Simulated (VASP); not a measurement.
All values below come from PBEsol GGA, VASP's PBE PAW potentials (set 64) (plane waves; VASP 6.6.1).

Input for VASP

POSCAR:
```
TiPt3
1
    3.8739040000     0.0000000000     0.0000000000
    0.0000000000     3.8739040000     0.0000000000
    0.0000000000     0.0000000000     3.8739040000
Ti Pt
1 3
Direct
  0.0000000000   0.0000000000   0.0000000000
  0.5000000000   0.5000000000   0.0000000000
  0.0000000000   0.5000000000   0.5000000000
  0.5000000000   0.0000000000   0.5000000000
```

KPOINTS:
```
Automatic mesh
0
G
 7 7 7
```

**INCAR**
```
# general
SYSTEM  = TiPt3
PREC    = Accurate
ENCUT   = 300   # plane-wave cut-off (eV)
LREAL   = .FALSE.   # projection in real space or not
LASPH   = .TRUE.   # aspherical one-centre terms

# electronic loop
EDIFF   = 1E-6   # SCF stop (eV)
NELM    = 100   # most electronic steps
ALGO    = Normal   # blocked Davidson
LMAXMIX = 6   # l cut-off of mixed one-centre charges

# smearing
ISMEAR  = 0   # Gaussian
SIGMA   = 0.272   # width (eV)

# functional
GGA     = PS

# ions
ISIF    = 2   # forces and stress, cell fixed

# output
LWAVE   = .FALSE.
LCHARG  = .FALSE.
```

POTCAR, in this order: Ti_sv Pt (PBE.64 set). Program: vasp_std.

At this cut-off the stress carries a Pulay error, which pulls relaxed volumes low. Unless said otherwise, spin-orbit coupling is left out, though it shifts the bands of the heavy elements here.

**Question.** Estimate the energy per atom (σ→0), pressure, band gap (on the k-mesh).

**Answer.** 
```yaml
energy per atom (σ→0): -8.185 eV/atom
band gap (on the k-mesh): none (metal, semimetal or under 0.01 eV)
pressure: 4.72 GPa
```

### OSZICAR
```
...
DAV:   9    -0.328605164456E+02    0.51716E-01   -0.21697E+00  1465   0.814E+00    0.299E+00
DAV:  10    -0.327744123516E+02    0.86104E-01   -0.63718E-01  1396   0.541E+00    0.280E-01
DAV:  11    -0.327748463855E+02   -0.43403E-03   -0.15992E-02  1401   0.931E-01    0.298E-01
DAV:  12    -0.327741664987E+02    0.67989E-03   -0.45414E-03  1419   0.394E-01    0.462E-02
DAV:  13    -0.327741692452E+02   -0.27465E-05   -0.26781E-04  1397   0.104E-01    0.302E-02
DAV:  14    -0.327741580593E+02    0.11186E-04   -0.76707E-05  1481   0.606E-02    0.649E-03
DAV:  15    -0.327741578029E+02    0.25643E-06   -0.10906E-06   774   0.940E-03
   1 F= -.32774158E+02 E0= -.32741841E+02  d E =-.646336E-01
```

The structure comes from a computed database's TiPt3 entry (cubic, Pm-3m), with its cell scaled, so the pressure reflects the chosen volume; how it stands against other phases isn't given here. The cell was not relaxed at this level. The run is one of a series of settings (GGA = PS against the base run), some of them coarse on purpose.
